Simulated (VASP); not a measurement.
OSZICAR of a VASP run on Tb (hcp):

### OSZICAR
```
       N       E                     dE             d eps       ncg     rms          rms(c)
DAV:   1     0.420820616355E+02    0.42082E+02   -0.89267E+03  1664   0.123E+03
DAV:   2    -0.692444395479E+01   -0.49007E+02   -0.47976E+02  1794   0.258E+02
DAV:   3    -0.905666244861E+01   -0.21322E+01   -0.19569E+01  2289   0.311E+01
DAV:   4    -0.910500372650E+01   -0.48341E-01   -0.47393E-01  1905   0.464E+00
DAV:   5    -0.910624320478E+01   -0.12395E-02   -0.12387E-02  2362   0.609E-01    0.236E+01
DAV:   6    -0.910786433697E+01   -0.16211E-02   -0.21875E-02  2015   0.125E+00    0.141E+01
DAV:   7    -0.911661214783E+01   -0.87478E-02   -0.40001E-02  1966   0.170E+00    0.221E-01
DAV:   8    -0.911629353596E+01    0.31861E-03   -0.21955E-03  1899   0.381E-01    0.598E-02
DAV:   9    -0.911630014222E+01   -0.66063E-05   -0.21587E-04  2049   0.116E-01    0.318E-02
DAV:  10    -0.911629381875E+01    0.63235E-05   -0.34531E-05  1909   0.435E-02    0.408E-02
DAV:  11    -0.911629472570E+01   -0.90695E-06   -0.49832E-06  1839   0.168E-02
   1 F= -.95612718E+01 E0= -.95614645E+01  d E =-.956127E+01
       N       E                     dE             d eps       ncg     rms          rms(c)
DAV:   1    -0.912912169833E+01   -0.12828E-01   -0.42759E-01  1664   0.518E+00    0.787E-01
DAV:   2    -0.911705861308E+01    0.12063E-01   -0.24601E-02  1714   0.134E+00    0.356E-01
DAV:   3    -0.911154982740E+01    0.55088E-02   -0.11285E-02  1837   0.839E-01    0.124E-01
DAV:   4    -0.911138836868E+01    0.16146E-03   -0.11648E-03  2049   0.291E-01    0.910E-02
DAV:   5    -0.911140280728E+01   -0.14439E-04   -0.10250E-04  1804   0.693E-02    0.123E-02
DAV:   6    -0.911140200802E+01    0.79926E-06   -0.67391E-06  2081   0.199E-02
   2 F= -.95635691E+01 E0= -.95636665E+01  d E =-.229732E-02
       N       E                     dE             d eps       ncg     rms          rms(c)
DAV:   1    -0.911160295735E+01   -0.20015E-03   -0.29695E-04  1664   0.137E-01    0.195E-02
DAV:   2    -0.911159533798E+01    0.76194E-05   -0.17090E-05  1729   0.352E-02    0.917E-03
DAV:   3    -0.911159189181E+01    0.34462E-05   -0.70660E-06  1887   0.209E-02    0.307E-03
DAV:   4    -0.911159159431E+01    0.29750E-06   -0.64300E-07   882   0.755E-03
   3 F= -.95635716E+01 E0= -.95636713E+01  d E =-.229980E-02
       N       E                     dE             d eps       ncg     rms          rms(c)
DAV:   1    -0.911174013042E+01   -0.14824E-03   -0.16321E-04  1664   0.101E-01    0.159E-02
DAV:   2    -0.911173561451E+01    0.45159E-05   -0.93824E-06  1734   0.261E-02    0.703E-03
DAV:   3    -0.911173360806E+01    0.20064E-05   -0.41751E-06  1585   0.161E-02    0.245E-03
DAV:   4    -0.911173342163E+01    0.18643E-06   -0.44522E-07   847   0.624E-03
   4 F= -.95635718E+01 E0= -.95636732E+01  d E =-.230004E-02
       N       E                     dE             d eps       ncg     rms          rms(c)
DAV:   1    -0.911322471550E+01   -0.14911E-02   -0.30480E-02  1674   0.130E+00    0.122E-01
DAV:   2    -0.911278686326E+01    0.43785E-03   -0.63044E-04  1904   0.215E-01    0.747E-02
DAV:   3    -0.911259849171E+01    0.18837E-03   -0.22574E-04  2046   0.119E-01    0.395E-02
DAV:   4    -0.911258970395E+01    0.87878E-05   -0.47460E-05  2201   0.531E-02    0.211E-02
DAV:   5    -0.911258882050E+01    0.88345E-06   -0.26988E-06  1421   0.130E-02
   5 F= -.95638284E+01 E0= -.95639107E+01  d E =-.256571E-03
       N       E                     dE             d eps       ncg     rms          rms(c)
DAV:   1    -0.911452003232E+01   -0.19303E-02   -0.50907E-02  1664   0.168E+00    0.155E-01
DAV:   2    -0.911379372141E+01    0.72631E-03   -0.10447E-03  1904   0.277E-01    0.990E-02
DAV:   3    -0.911348092354E+01    0.31280E-03   -0.37724E-04  2046   0.153E-01    0.520E-02
DAV:   4    -0.911346658557E+01    0.14338E-04   -0.78870E-05  2217   0.685E-02    0.268E-02
DAV:   5    -0.911346556234E+01    0.10232E-05   -0.45438E-06  1719   0.166E-02    0.866E-03
DAV:   6    -0.911346585470E+01   -0.29236E-06   -0.43179E-07   872   0.502E-03
   6 F= -.95639341E+01 E0= -.95640087E+01  d E =-.362272E-03
```

Q: Which electronic solver shows in the log?

A: It is blocked Davidson (ALGO = Normal, or the opening steps of other solvers). The INCAR had ALGO = Normal.

Q: Can the final energy be trusted as converged?

A: Self-consistency was reached. It stopped with EDIFF = 1E-6, NELM = 100, NSW = 60 and EDIFFG = -0.01 after 6 ionic steps (PBE GGA with D4 dispersion, plane waves, VASP's PBE PAW potentials (set 64)). The 4f electrons are frozen in the core of the lanthanide potential, so the 4f levels and their magnetism are missing.

The compound is Tb in the hcp structure. This run relaxes it. Symmetry was kept, so distortions that lower it aren't found.
